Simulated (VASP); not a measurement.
PbSe in a Cmcm structure, not the rock-salt phase that is stable at ambient conditions: the formation energy from VASP (plane waves, PAW) at several levels of theory. The references are the elements' solids at the same level; no temperature or zero-point terms are added.   The path is coarsely sampled, so an indirect gap can come out somewhat too large. Without a dispersion term in the relaxation, distances and binding between the weakly bound layers, chains or molecules are unreliable, and so is what depends on them. Spin-orbit coupling is left out, which shifts such energies by up to tenths of an eV for the heavy elements here.

| level | formation energy (eV/atom) |
|---|---|
| LDA | -0.479 |
| PBEsol | -0.488 |

The cell of the LDA run:

```cif
data_Pb2Se2
_chemical_formula_sum 'Pb2 Se2'
_space_group_name_H-M_alt 'P 1'
_space_group_IT_number 1
_cell_length_a 6.19842
_cell_length_b 6.19842
_cell_length_c 4.36539
_cell_angle_alpha 90.000
_cell_angle_beta 90.000
_cell_angle_gamma 140.368
loop_
_space_group_symop_operation_xyz
  'x, y, z'
loop_
_atom_site_label
_atom_site_type_symbol
_atom_site_fract_x
_atom_site_fract_y
_atom_site_fract_z
_atom_site_occupancy
Pb1 Pb 0.62541 0.37459 0.75000 1
Pb2 Pb 0.37459 0.62541 0.25000 1
Se1 Se 0.86549 0.13451 0.75000 1
Se2 Se 0.13451 0.86549 0.25000 1
```

Only levels that ran to the end are used. Left out are those held back, those with too coarse a band path, GW runs whose mesh misses a band edge, hybrids' fits of cells that aren't cubic and levels without matching references; a question may draw on a part of the rest.
